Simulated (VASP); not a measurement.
VASP runs on K (bcc) share one base input (PBE GGA, plane waves, VASP's PBE PAW potentials (set 64)) and change the settings named in each case.

### POSCAR
```
K
2.640
 -1.0000000000   1.0000000000   1.0000000000
  1.0000000000  -1.0000000000   1.0000000000
  1.0000000000   1.0000000000  -1.0000000000
K
1
Direct
  0.0000000000   0.0000000000   0.0000000000
```

**INCAR**
```
! general
SYSTEM  =  K
PREC    =  Accurate
ENCUT   =  550
LREAL   =  .FALSE.   ! projection in real space or not
LASPH   =  .TRUE.

! electronic loop
EDIFF   =  1E-7   ! SCF stop (eV)
NELM    =  100
ALGO    =  Normal   ! blocked Davidson

! smearing
ISMEAR  =  1   ! Methfessel-Paxton
SIGMA   =  0.1

! functional
GGA     =  PE   ! PBE

! ions
ISIF    =  2   ! forces and stress, cell fixed

! output
LWAVE   =  .FALSE.
LCHARG  =  .FALSE.
```

File KPOINTS:
```
Automatic mesh
0
G
 8 8 8
```

POTCAR, in this order: K_sv (PBE.64 set). Program: vasp_std.

```csv
change,electronic steps
base run,11
"NBANDS = 6, NEDOS = 601",11
"NBANDS = 7, NEDOS = 601",11
"NBANDS = 9, NEDOS = 601",11
"NBANDS = 13, NEDOS = 601",11
"NBANDS = 21, NEDOS = 601",11
"NBANDS = 37, NEDOS = 601",13
"NBANDS = 69, NEDOS = 601",11
"NBANDS = 133, NEDOS = 601",12
```

The crystal is elemental K in the bcc structure. The cell was not relaxed at this level.
